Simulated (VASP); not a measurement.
Computed with PBE GGA, VASP's PBE PAW potentials (set 64) (plane waves; VASP).

The input files of a VASP run:

**INCAR**
```
SYSTEM = Ca
PREC = Accurate
ENCUT = 400
EDIFF = 1E-6
NELM = 100
ALGO = Normal
LREAL = .FALSE.
LASPH = .TRUE.
ISMEAR = -1
SIGMA = 0.02
GGA = PE
LWAVE = .FALSE.
LCHARG = .FALSE.
ISIF = 2
```

File KPOINTS:
```
Automatic mesh
0
Gamma
10 10 10
0 0 0
```

File POSCAR:
```
Ca
1
    0.0000000000     2.8199560000     2.7420570000
    2.7970460000     0.0000000000     2.7420570000
    2.7970460000     2.8199560000     0.0000000000
Ca
1
Direct
  0.0000000000   0.0000000000   0.0000000000
```

POTCAR, in this order: Ca_sv (PBE.64 set). Program: vasp_std.

Output

**OSZICAR**
```
       N       E                     dE             d eps       ncg     rms          rms(c)
DAV:   1     0.539940612383E+02    0.53994E+02   -0.45180E+03  3086   0.823E+02
DAV:   2    -0.794794389733E+00   -0.54789E+02   -0.54564E+02  3199   0.211E+02
DAV:   3    -0.190108554027E+01   -0.11063E+01   -0.10944E+01  4787   0.306E+01
DAV:   4    -0.193903524485E+01   -0.37950E-01   -0.37929E-01  4570   0.446E+00
DAV:   5    -0.193979026241E+01   -0.75502E-03   -0.75464E-03  5130   0.405E-01    0.223E+00
DAV:   6    -0.193331938542E+01    0.64709E-02   -0.11275E-02  4188   0.133E+00    0.137E+00
DAV:   7    -0.193167547832E+01    0.16439E-02   -0.16611E-02  4175   0.176E+00    0.102E-01
DAV:   8    -0.193127252411E+01    0.40295E-03   -0.21061E-03  4000   0.481E-01    0.208E-02
DAV:   9    -0.193128592345E+01   -0.13399E-04   -0.12137E-04  4543   0.873E-02    0.479E-03
DAV:  10    -0.193128630023E+01   -0.37678E-06   -0.69297E-06  4689   0.292E-02
   1 F= -.19312863E+01 E0= -.19305205E+01  d E =-.153160E-02
```

**OUTCAR**
```
------------------------ aborting loop because EDIFF is reached ----------------------------------------
  FORCE on cell =-STRESS in cart. coord.  units (eV):
  Direction    XX          YY          ZZ          XY          YZ          ZX
  --------------------------------------------------------------------------------------
  Total       -0.1215132     -0.1401426     -0.0845054      0.0000000      0.0000000      0.0000000
  in kB       -4.5007578     -5.1907768     -3.1300178      0.0000000      0.0000000      0.0000000
  external PRESSURE =      -4.2738508 kB  Pullay stress =       0.0000000 kB
  volume of cell :       43.26
      direct lattice vectors                 reciprocal lattice vectors
     0.000000000  2.819956000  2.742057000    -0.178760020  0.177307731  0.182344860
     2.797046000  0.000000000  2.742057000     0.178760020 -0.177307731  0.182344860
     2.797046000  2.819956000  0.000000000     0.178760020  0.177307731 -0.182344860
 POSITION                                       TOTAL-FORCE (eV/Angst)
 -----------------------------------------------------------------------------------
      0.00000      0.00000      0.00000         0.000000      0.000000      0.000000
 -----------------------------------------------------------------------------------
    total drift:                               -0.000000     -0.000000     -0.000000
  FREE ENERGIE OF THE ION-ELECTRON SYSTEM (eV)
  ---------------------------------------------------
  free  energy   TOTEN  =        -1.9312863002 eV

  energy  without entropy=       -1.9297547042  energy(sigma->0) =       -1.93052050
```
(Selected blocks of OUTCAR.)

The compound is Ca in the fcc structure. The cell was not relaxed at this level, and the lattice is slightly strained from cubic to face-centred orthorhombic. The run is one of a series of settings (ISMEAR = -1, SIGMA = 0.02 against the base run), some of them coarse on purpose.
